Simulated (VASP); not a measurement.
# AcN (Pm-3m) in VASP: notebook, part 2 of 2

VASP 6.6.1.

## 3. Single point, PBE

This run uses another cell than the first one, of 18.67 Å³/atom, 1.040 times its volume.

Input file INCAR:

```
SYSTEM = AcN
ALGO = Normal
EDIFF = 1E-7
ENCUT = 520
GGA = PE
ISIF = 2
ISMEAR = 0
LASPH = .TRUE.
LCHARG = .FALSE.
LREAL = .FALSE.
LWAVE = .FALSE.
NBANDS = 15
NELM = 60
PREC = Accurate
SIGMA = 0.05
```

Input file KPOINTS:

```
k-points
0
G
  6 6 6
  0 0 0
```

Input file POSCAR:

```
AcN
1.0
    3.3426835199      0.0000000000      0.0000000000
    0.0000000000      3.3426835199      0.0000000000
    0.0000000000      0.0000000000      3.3426835199
Ac N
1 1
Direct
    0.0000000000      0.0000000000      0.0000000000
    0.5000000000      0.5000000000      0.5000000000
```

Potentials or basis: VASP PAW PBE potentials, release 64 (Ac, N).

Started as:

```console
$ cat potpaw_PBE.64/Ac/POTCAR potpaw_PBE.64/N/POTCAR > POTCAR
$ mpirun -np 1 vasp_std > vasp.out
```

OUTCAR:

```text
SYSTEM = AcN
   EDIFF = 1E-7
   ENCUT = 520
   GGA = PE
   ISIF = 2
   ISMEAR = 0
   LASPH = .TRUE.
   LREAL = .FALSE.
   NELM = 60
   PREC = Accurate

 ion  position               nearest neighbor table
   1  0.000  0.000  0.000-
   2  0.500  0.500  0.500-

  LATTYP: Found a simple cubic cell.
 ALAT       =     3.3426835199

  Lattice vectors:

 A1 = (   3.3426835199,   0.0000000000,   0.0000000000)
 A2 = (   0.0000000000,   3.3426835199,   0.0000000000)
 A3 = (   0.0000000000,   0.0000000000,   3.3426835199)

Analysis of symmetry for initial positions (statically):
=====================================================================
 Subroutine PRICEL returns:
 Original cell was already a primitive cell.

 Routine SETGRP: Setting up the symmetry group for a
 simple cubic supercell.

 Subroutine GETGRP returns: Found 48 space group operations
 (whereof 48 operations were pure point group operations)
 out of a pool of 48 trial point group operations.

The static configuration has the point symmetry O_h .
[... 167 lines left out ...]
      1     -26.8364      2.00000
      2      -5.4060      2.00000
      3      -5.4060      2.00000
      4      -5.4060      2.00000
      5      -4.3588      2.00000
      6       7.6696      2.00000
      7       7.6696      2.00000
      8       8.1237      0.00000
      9       8.1237      0.00000
     10       8.1237      0.00000
     11      11.3147      0.00000
     12      13.5852      0.00000
     13      13.5852      0.00000
     14      13.5852      0.00000
[... 329 lines left out ...]
      2      -7.2227      2.00000
      3      -7.2227      2.00000
      4      -7.2227      2.00000
      5      -3.3913      2.00000
      6       4.1738      2.00000
      7       4.1738      2.00000
      8       4.1738      2.00000
      9      14.0155      0.00000
     10      14.0155      0.00000
     11      14.0155      0.00000
     12      14.7034      0.00000
     13      15.4055      0.00000
     14      15.4055      0.00000
     15      15.4055      0.00000

------------------------ aborting loop because EDIFF is reached ----------------------------------------

  FORCE on cell =-STRESS in cart. coord.  units (eV):
  Direction    XX          YY          ZZ          XY          YZ          ZX
  --------------------------------------------------------------------------------------
  -------------------------------------------------------------------------------------
  Total       -0.8947253     -0.8947253     -0.8947253      0.0000000      0.0000000     -0.0000000
  in kB      -38.3808453    -38.3808453    -38.3808453      0.0000000      0.0000000     -0.0000000
  external PRESSURE =     -38.3808453 kB  Pullay stress =       0.0000000 kB

 VOLUME and BASIS-vectors are now :
 -----------------------------------------------------------------------------
  energy-cutoff  :      520.00
  volume of cell :       37.35
      direct lattice vectors                 reciprocal lattice vectors
     3.342683520  0.000000000  0.000000000     0.299160837  0.000000000  0.000000000
     0.000000000  3.342683520  0.000000000     0.000000000  0.299160837  0.000000000
     0.000000000  0.000000000  3.342683520     0.000000000  0.000000000  0.299160837

 POSITION                                       TOTAL-FORCE (eV/Angst)
 -----------------------------------------------------------------------------------
      0.00000      0.00000      0.00000         0.000000      0.000000      0.000000
      1.67134      1.67134      1.67134         0.000000      0.000000      0.000000
 -----------------------------------------------------------------------------------
    total drift:                                0.000000      0.000000      0.000000

  FREE ENERGIE OF THE ION-ELECTRON SYSTEM (eV)
  ---------------------------------------------------
  free  energy   TOTEN  =       -13.3345998997 eV

  energy  without entropy=      -13.3326231275  energy(sigma->0) =      -13.33361151
```

Wall time 12 s (1 thread of AMD EPYC 9R14 (Zen 4), shared host); peak memory 0.14 GiB.

What came out:

- Free energy: -13.3346 eV
- Pressure: -3.8 GPa
- Band gap on the k mesh: none (metal or under the smearing width)

Levels at points of the mesh, in eV from the Fermi level:
```tsv
k point	band 6	band 7	band 8	band 9	band 10	band 11
(0.00, 0.00, 0.00)	-0.23	-0.23	0.23	0.23	0.23	3.42
(0.50, 0.00, 0.00)	-3.50	-0.83	-0.83	0.88	3.69	5.10
(0.50, 0.50, 0.00)	-0.81	-0.81	-0.18	1.37	2.67	5.16
(0.50, 0.50, 0.50)	-3.72	-3.72	-3.72	6.12	6.12	6.12
```

Caveat: spin-orbit coupling is left out, which moves the levels of the heavy elements.

## 4. Single point, PBE

Input file INCAR:

```
SYSTEM = AcN
ALGO = Normal
EDIFF = 1E-6
ENCUT = 520
GGA = PE
ISIF = 2
ISMEAR = 0
LASPH = .TRUE.
LCHARG = .TRUE.
LELF = .TRUE.
LREAL = .FALSE.
LVHAR = .TRUE.
LWAVE = .FALSE.
NBANDS = 15
NELM = 80
PREC = Accurate
SIGMA = 0.05
```

KPOINTS is that of step 3.

Input file POSCAR:

```
AcN
1.0
    3.2994000243      0.0000000000      0.0000000000
    0.0000000000      3.2994000243      0.0000000000
    0.0000000000      0.0000000000      3.2994000243
Ac N
1 1
Direct
    0.0000000000      0.0000000000      0.0000000000
    0.5000000000      0.5000000000      0.5000000000
```

Potentials or basis: VASP PAW PBE potentials, release 64 (Ac, N).

Started as:

```console
$ cat potpaw_PBE.64/Ac/POTCAR potpaw_PBE.64/N/POTCAR > POTCAR
$ mpirun -np 1 vasp_std > vasp.out
```

OUTCAR:

```text
SYSTEM = AcN
   EDIFF = 1E-6
   ENCUT = 520
   GGA = PE
   ISIF = 2
   ISMEAR = 0
   LASPH = .TRUE.
   LREAL = .FALSE.
   NELM = 80
   PREC = Accurate

 ion  position               nearest neighbor table
   1  0.000  0.000  0.000-
   2  0.500  0.500  0.500-

  LATTYP: Found a simple cubic cell.
 ALAT       =     3.2994000243

  Lattice vectors:

 A1 = (   3.2994000243,   0.0000000000,   0.0000000000)
[... 539 lines left out ...]
     15      15.9253      0.00000

------------------------ aborting loop because EDIFF is reached ----------------------------------------

  FORCE on cell =-STRESS in cart. coord.  units (eV):
  Direction    XX          YY          ZZ          XY          YZ          ZX
  --------------------------------------------------------------------------------------
  -------------------------------------------------------------------------------------
  Total        0.0067649      0.0067649      0.0067649      0.0000000      0.0000000     -0.0000000
  in kB        0.3017615      0.3017615      0.3017615      0.0000000      0.0000000     -0.0000000
  external PRESSURE =       0.3017615 kB  Pullay stress =       0.0000000 kB

 VOLUME and BASIS-vectors are now :
 -----------------------------------------------------------------------------
  energy-cutoff  :      520.00
  volume of cell :       35.92
      direct lattice vectors                 reciprocal lattice vectors
     3.299400024  0.000000000  0.000000000     0.303085407  0.000000000  0.000000000
     0.000000000  3.299400024  0.000000000     0.000000000  0.303085407  0.000000000
     0.000000000  0.000000000  3.299400024     0.000000000  0.000000000  0.303085407

 POSITION                                       TOTAL-FORCE (eV/Angst)
 -----------------------------------------------------------------------------------
      0.00000      0.00000      0.00000         0.000000      0.000000      0.000000
      1.64970      1.64970      1.64970         0.000000      0.000000      0.000000
 -----------------------------------------------------------------------------------
    total drift:                                0.000000      0.000000      0.000000

  FREE ENERGIE OF THE ION-ELECTRON SYSTEM (eV)
  ---------------------------------------------------
  free  energy   TOTEN  =       -13.3518517488 eV

  energy  without entropy=      -13.3499606412  energy(sigma->0) =      -13.35090619
```

Wall time 12 s (1 thread of AMD EPYC 9R14 (Zen 4), shared host); peak memory 0.14 GiB.

What came out:

| Quantity | Value |
| --- | --- |
| Free energy | -13.3519 eV |
| Pressure | 0.0 GPa |
| Band gap on the k mesh | none (metal or under the smearing width) |

Caveat: spin-orbit coupling is left out, which moves the levels of the heavy elements.

## 5. The runs side by side

```tsv
spin	cell	k mesh	gap on the mesh (eV)	pressure (GPa)
non-collinear, zero start, SOC	Pm-3m, 17.96 Å³/atom	10 × 10 × 10	-	0.0
off	Pm-3m, 18.67 Å³/atom	6 × 6 × 6	none	-3.8
off	Pm-3m, 17.96 Å³/atom	6 × 6 × 6	none	0.0
```

Alike in all rows: task single point; level PBE; potentials or basis VASP PAW PBE potentials, release 64 (Ac, N); cutoff (eV) 520; smearing gaussian 0.05 eV.

Caveats: spin-orbit coupling is left out, which moves the levels of the heavy elements (some runs).

Total energies depend on the potentials used, so only differences within one code and one set of settings carry meaning.
